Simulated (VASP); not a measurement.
# Zr4Tl (Pm-3m) in VASP: notebook, part 2 of 2

VASP 6.6.1. Earlier steps stand in the parts before.

### Step 3. Relaxation of cell and atoms, PBE (species swapped into the Fe4N type (Pm-3m, No. 221))

File INCAR:

```
ALGO     = Normal         # electronic algorithm
EDIFF    = 1E-6           # SCF threshold, eV
EDIFFG   = -0.04          # ionic threshold
ENCUT    = 600            # plane-wave cutoff, eV
GGA      = PE             # functional
IBRION   = 2              # ionic algorithm
ISIF     = 3              # what is computed and relaxed
ISMEAR   = 0              # smearing method
LASPH    = True           # aspherical terms in the spheres
LCHARG   = False          # write CHGCAR
LREAL    = False          # projectors in reciprocal space
LWAVE    = False          # write WAVECAR
NELM     = 100            # most SCF steps
NSW      = 90             # ionic steps
PREC     = Accurate       # precision mode
SIGMA    = 0.1            # smearing width, eV
```

File KPOINTS:

```
k-points
0
Gamma
  4 4 4
```

File POSCAR:

```
Zr4Tl
1.0
    4.4666545300      0.0000000000      0.0000000000
    0.0000000000      4.4666545300      0.0000000000
    0.0000000000      0.0000000000      4.4666545300
Zr Tl
4 1
Direct
    0.0000000000      0.5000000000      0.5000000000
    0.5000000000      0.5000000000      0.0000000000
    0.5000000000      0.0000000000      0.5000000000
    0.0000000000      0.0000000000      0.0000000000
    0.5000000000      0.5000000000      0.5000000000
```

Potentials or basis: VASP PAW PBE potentials, release 64 (Zr_sv, Tl_d).

Started as:

```sh
cat potpaw_PBE.64/Zr_sv/POTCAR potpaw_PBE.64/Tl_d/POTCAR > POTCAR
mpirun -np 1 vasp_std > vasp.out
```

OUTCAR:

```text
EDIFF = 1E-6
   EDIFFG = -0.04
   ENCUT = 600
   GGA = PE
   IBRION = 2
   ISIF = 3
   ISMEAR = 0
   LASPH = True
   LREAL = False
   NELM = 100
   NSW = 90
   PREC = Accurate

 ion  position               nearest neighbor table
   1  0.000  0.500  0.500-   5 2.23   5 2.23   4 3.16   2 3.16   2 3.16   4 3.16   3 3.16   4 3.16
                             4 3.16   2 3.16   3 3.16   3 3.16   2 3.16   3 3.16
   2  0.500  0.500  0.000-   5 2.23   5 2.23   4 3.16   1 3.16   1 3.16   3 3.16   3 3.16   3 3.16
                             4 3.16   3 3.16   1 3.16   4 3.16   1 3.16   4 3.16
   3  0.500  0.000  0.500-   5 2.23   5 2.23   4 3.16   1 3.16   2 3.16   4 3.16   1 3.16   2 3.16
                             2 3.16   2 3.16   1 3.16   4 3.16   4 3.16   1 3.16
   4  0.000  0.000  0.000-   1 3.16   2 3.16   3 3.16   1 3.16   3 3.16   1 3.16   2 3.16   1 3.16
                             2 3.16   3 3.16   3 3.16   2 3.16   5 3.87   5 3.87   5 3.87   5 3.87
   5  0.500  0.500  0.500-   1 2.23   2 2.23   3 2.23   2 2.23   3 2.23   1 2.23   4 3.87   4 3.87
                             4 3.87   4 3.87   4 3.87   4 3.87   4 3.87   4 3.87

  LATTYP: Found a simple cubic cell.
 ALAT       =     4.4666545300

  Lattice vectors:

 A1 = (   4.4666545300,   0.0000000000,   0.0000000000)
 A2 = (   0.0000000000,   4.4666545300,   0.0000000000)
 A3 = (   0.0000000000,   0.0000000000,   4.4666545300)

Analysis of symmetry for initial positions (statically):
=====================================================================
 Subroutine PRICEL returns:
 Original cell was already a primitive cell.

 Routine SETGRP: Setting up the symmetry group for a
 simple cubic supercell.

 Subroutine GETGRP returns: Found 48 space group operations
 (whereof 48 operations were pure point group operations)
 out of a pool of 48 trial point group operations.

The static configuration has the point symmetry O_h .

Analysis of symmetry for dynamics (positions and initial velocities):
=====================================================================
 Subroutine PRICEL returns:
 Original cell was already a primitive cell.

 Routine SETGRP: Setting up the symmetry group for a
 simple cubic supercell.

 Subroutine GETGRP returns: Found 48 space group operations
 (whereof 48 operations were pure point group operations)
 out of a pool of 48 trial point group operations.

The dynamic configuration has the point symmetry O_h .

 Subroutine INISYM returns: Found 48 space group operations
 (whereof 48 operations are pure point group operations),
 and found     1 'primitive' translations

----------------------------------------------------------------------------------------

                                     Primitive cell

  volume of cell :      89.1142

  direct lattice vectors                    reciprocal lattice vectors
     4.466654530  0.000000000  0.000000000     0.223881205  0.000000000  0.000000000
     0.000000000  4.466654530  0.000000000     0.000000000  0.223881205  0.000000000
     0.000000000  0.000000000  4.466654530     0.000000000  0.000000000  0.223881205

  length of vectors
     4.466654530  4.466654530  4.466654530     0.223881205  0.223881205  0.223881205

  position of ions in fractional coordinates (direct lattice)
     0.000000000  0.500000000  0.500000000
     0.500000000  0.500000000  0.000000000
     0.500000000  0.000000000  0.500000000
     0.000000000  0.000000000  0.000000000
     0.500000000  0.500000000  0.500000000

  ion indices of the primitive-cell ions
   primitive index   ion index
                 1           1
                 2           2
                 3           3
                 4           4
                 5           5

----------------------------------------------------------------------------------------

 KPOINTS: k-points

Automatic generation of k-mesh.
 Grid dimensions read from file:
 generate k-points for:    4    4    4

 Generating k-lattice:

  Cartesian coordinates                     Fractional coordinates (reciprocal lattice)
     0.055970301  0.000000000  0.000000000     0.250000000  0.000000000  0.000000000
     0.000000000  0.055970301  0.000000000     0.000000000  0.250000000  0.000000000
     0.000000000  0.000000000  0.055970301     0.000000000  0.000000000  0.250000000

  Length of vectors
     0.055970301  0.055970301  0.055970301

  Shift w.r.t. Gamma in fractional coordinates (k-lattice)
     0.000000000  0.000000000  0.000000000

 Subroutine IBZKPT returns following result:
 ===========================================

 Found     10 irreducible k-points:

 Following reciprocal coordinates:
            Coordinates               Weight
  0.000000  0.000000  0.000000      1.000000
  0.250000  0.000000  0.000000      6.000000
  0.500000  0.000000  0.000000      3.000000
  0.250000  0.250000  0.000000     12.000000
  0.500000  0.250000  0.000000     12.000000
  0.500000  0.500000  0.000000      3.000000
  0.250000  0.250000  0.250000      8.000000
  0.500000  0.250000  0.250000     12.000000
  0.500000  0.500000  0.250000      6.000000
  0.500000  0.500000  0.500000      1.000000
   k-points           NKPTS =     10   k-points in BZ     NKDIM =     10   number of bands    NBANDS=     36
   number of dos      NEDOS =    301   number of ions     NIONS =      5
   total plane-waves  NPLWV =  46656
   dimension x,y,z NGX =    36 NGY =   36 NGZ =   36
   dimension x,y,z NGXF=    72 NGYF=   72 NGZF=   72
   ions per type =               4   1
   NGX,Y,Z   is equivalent  to a cutoff of  13.40, 13.40, 13.40 a.u.
   NGXF,Y,Z  is equivalent  to a cutoff of  26.80, 26.80, 26.80 a.u.
 SYSTEM =  unknown system
   PREC   = accura    normal or accurate (medium, high low for compatibility)
   ISTART =      0    job   : 0-new  1-cont  2-samecut
   ICHARG =      2    charge: 1-file 2-atom 10-const
   ISPIN  =      1    spin polarized calculation?
   LNONCOLLINEAR =      F non collinear calculations
   LSORBIT =      F    spin-orbit coupling
   LASPH  =      T    aspherical Exc in radial PAW
   ENCUT  =  600.0 eV  44.10 Ry    6.64 a.u.   8.92  8.92  8.92*2*pi/ulx,y,z
   NELM   =    100;   NELMIN=  2; NELMDL= -5     # of ELM steps
   EDIFF  = 0.1E-05   stopping-criterion for ELM
   LREAL  =      F    real-space projection
   EDIFFG = -.4E-01   stopping-criterion for IOM
   NSW    =     90    number of steps for IOM
   IBRION =      2    ionic relax: 0-MD 1-quasi-New 2-CG
   NFREE  =      1    steps in history (QN), initial steepest desc. (CG)
   ISIF   =      3    stress and relaxation
   ISYM   =      2    0-nonsym 1-usesym 2-fastsym
   POTIM  = 0.5000    time-step for ionic-motion
   TEBEG  =    0.0;   TEEND  =   0.0 temperature during run
   PSTRESS=    0.0 pullay stress
   NELECT =      61.0000    total number of electrons
   NUPDOWN=      -1.0000    fix difference up-down
   EMIN   =  10.00;   EMAX   =-10.00  energy-range for DOS
   EFERMI =   0.00;   METHOD = LEGACY
   ISMEAR =     0;   SIGMA  =   0.10  broadening in eV -4-tet -1-fermi 0-gaus
   EFERMI_NEDOS =   21; number of points for ismear=-14 and -15
   IALGO  =     38    algorithm
   IMIX   =      4    mixing-type and parameters
     AMIX     =   0.40;   BMIX     =  1.00
     AMIX_MAG =   1.60;   BMIX_MAG =  1.00
  volume/ion in A,a.u.               =      17.82       120.27
  Fermi-wavevector in a.u.,A,eV,Ry     =   1.442788  2.726473 28.322379  2.081636
  Thomas-Fermi vector in A             =   2.561268
   LORBIT       =      0    0 simple, 1 ext, 2 COOP (PROOUT), +10 PAW based schemes
   GGA     = PE    functional components
   LHFCALC =     F    Hartree Fock is set to
   AEXX    =    0.0000 exact exchange contribution
   IVDW    =     0    specifies the selected vdW correction
   LEPSILON=     F    determine dielectric tensor
   LRPA    =     F    only Hartree local field effects (RPA)
 conjugate gradient relaxation of ions
 non-spin polarized calculation
 Gauss-broadening in eV      SIGMA  =   0.10
  energy-cutoff  :      600.00
  volume of cell :       89.11
 maximum number of plane-waves:      3016
 NGX is ok and might be reduce to    36
   NGX = 17   NGY = 17   NGZ = 17

--------------------------------------- Ionic step        1  -------------------------------------------

 number of electron      61.0000003 magnetization

 Free energy of the ion-electron system (eV)
  ---------------------------------------------------
  ext. energy  EPLUGINS =         0.00000000
  ---------------------------------------------------
  free energy    TOTEN  =       -17.15978629 eV

  energy without entropy =      -17.13379824  energy(sigma->0) =      -17.14679226

 E-fermi :  12.3204     XC(G=0): -12.3066

 val. band max:       12.2597040196   @ k =   0.5000   0.0000   0.0000
 cond. band min:      12.3368865862   @ k =   0.5000   0.5000   0.2500
 fundamental gap:      0.0771825665
 Fermi energy:        12.3204470077

 k-point     1 :       0.0000    0.0000    0.0000
  band No.  band energies     occupation
      1     -36.2332      2.00000
      2     -36.0376      2.00000
      3     -35.9516      2.00000
      4     -35.9516      2.00000
      5     -15.2408      2.00000
      6     -15.2408      2.00000
[... 929 lines left out ...]
  energy  without entropy=      -30.1985155545  energy(sigma->0) =      -30.24855365

--------------------------------------- Ionic step        5  -------------------------------------------

 number of electron      60.9999998 magnetization

 Free energy of the ion-electron system (eV)
  ---------------------------------------------------
  ext. energy  EPLUGINS =         0.00000000
  ---------------------------------------------------
  free energy    TOTEN  =       -30.36325178 eV

  energy without entropy =      -30.26775566  energy(sigma->0) =      -30.31550372

 E-fermi :   6.2386     XC(G=0):  -9.9172

 val. band max:        6.2101464153   @ k =   0.5000   0.2500   0.0000
 cond. band min:       6.2587595749   @ k =   0.5000   0.5000   0.2500
 fundamental gap:      0.0486131596
 Fermi energy:         6.2385565107

 k-point     1 :       0.0000    0.0000    0.0000
  band No.  band energies     occupation
      1     -43.5075      2.00000
      2     -43.0448      2.00000
      3     -43.0262      2.00000
      4     -43.0262      2.00000
      5     -21.4282      2.00000
      6     -21.4282      2.00000
[... 411 lines left out ...]
  FREE ENERGIE OF THE ION-ELECTRON SYSTEM (eV)
  ---------------------------------------------------
  free  energy   TOTEN  =       -30.3632517785 eV

  energy  without entropy=      -30.2677556596  energy(sigma->0) =      -30.31550372

 reached required accuracy - stopping structural energy minimisation
```

Run time: 4.6 min. Hardware: 1 thread of Intel Xeon Platinum 8488C (Sapphire Rapids), shared host; peak memory 0.23 GiB.

Results:

```yaml
Free_energy: -30.3633 eV
Relaxed_volume: 29.77 Å³/atom
Relaxed_cell: a = 5.299 Å, b = 5.299 Å, c = 5.299 Å, α = 90.00°, β = 90.00°, γ = 90.00°
Space_group_after_relaxing_to_0.05_Å: Pm-3m (No. 221)
Energy_gained_by_relaxing: 2640.7 meV/atom
Ionic_steps: 5
Pressure_after_relaxing: 0.2 GPa
Band_gap_on_the_k_mesh: none (metal or under the smearing width)
```

Step by step:
```tsv
step	energy change (eV)	largest force (eV/Å)	pressure (GPa)	volume (Å³)
1	0.0000	0.0000	106.71	89.11
2	-0.5553	0.0000	-8.78	346.62
3	-12.9029	0.0000	-5.99	164.16
4	-13.1388	0.0000	-3.00	155.81
5	-13.2035	0.0000	0.15	148.83
```

Final structure:
```
CELL_PARAMETERS angstrom
5.29942 0.00000 0.00000
0.00000 5.29942 0.00000
0.00000 0.00000 5.29942
ATOMIC_POSITIONS crystal
Zr 0.00000 0.50000 0.50000
Zr 0.50000 0.50000 0.00000
Zr 0.50000 0.00000 0.50000
Zr 0.00000 0.00000 0.00000
Tl 0.50000 0.50000 0.50000
```

Caveat: the volume moved by over 15 % at a fixed basis, so the end points are rough. Spin-orbit coupling is left out, which matters for the levels of Tl.

### Step 4. Single point, PBE (species swapped into the Fe4N type (Pm-3m, No. 221))

File INCAR:

```
SYSTEM = Zr4Tl
PREC = Accurate ; ENCUT = 520
EDIFF = 1E-7 ; ISMEAR = 0
SIGMA = 0.1 ; LREAL = .False.
LASPH = .True. ; NELM = 100
ALGO = Normal ; ISIF = 2
LWAVE = .False. ; LCHARG = .False.
GGA = PE ; NBANDS = 38
```

File KPOINTS:

```
regular mesh
0
Gamma
  4 4 4
  0 0 0
```

POSCAR is that of step 3.

Started as:

```sh
cat potpaw_PBE.64/Zr_sv/POTCAR potpaw_PBE.64/Tl_d/POTCAR > POTCAR
mpirun -np 1 vasp_std > vasp.out
```

Run time: 42 s. Hardware: 1 thread of Intel Xeon Platinum 8488C (Sapphire Rapids), shared host; peak memory 0.21 GiB.

It converged, with:

| Quantity | Value |
| --- | --- |
| Free energy | -17.1581 eV |
| Pressure | 106.7 GPa |
| Band gap on the k mesh | none (metal or under the smearing width) |

Levels at points of the mesh, in eV from the Fermi level:
| k point | band 27 | band 28 | band 29 | band 30 | band 31 | band 32 | band 33 | band 34 |
| --- | --- | --- | --- | --- | --- | --- | --- | --- |
| (0.00, 0.00, 0.00) | -1.78 | -1.78 | 1.34 | 1.34 | 1.34 | 1.57 | 1.57 | 1.57 |
| (0.50, 0.00, 0.00) | -1.86 | -1.69 | -1.17 | -0.09 | -0.06 | -0.06 | 1.18 | 1.92 |
| (0.50, 0.50, 0.00) | -1.07 | -0.98 | -0.98 | -0.72 | -0.22 | -0.17 | -0.17 | 0.41 |
| (0.50, 0.50, 0.50) | -0.90 | -0.90 | -0.90 | -0.12 | -0.12 | -0.12 | 0.84 | 0.84 |

Caveat: the pressure on the cell as given is tens of GPa.
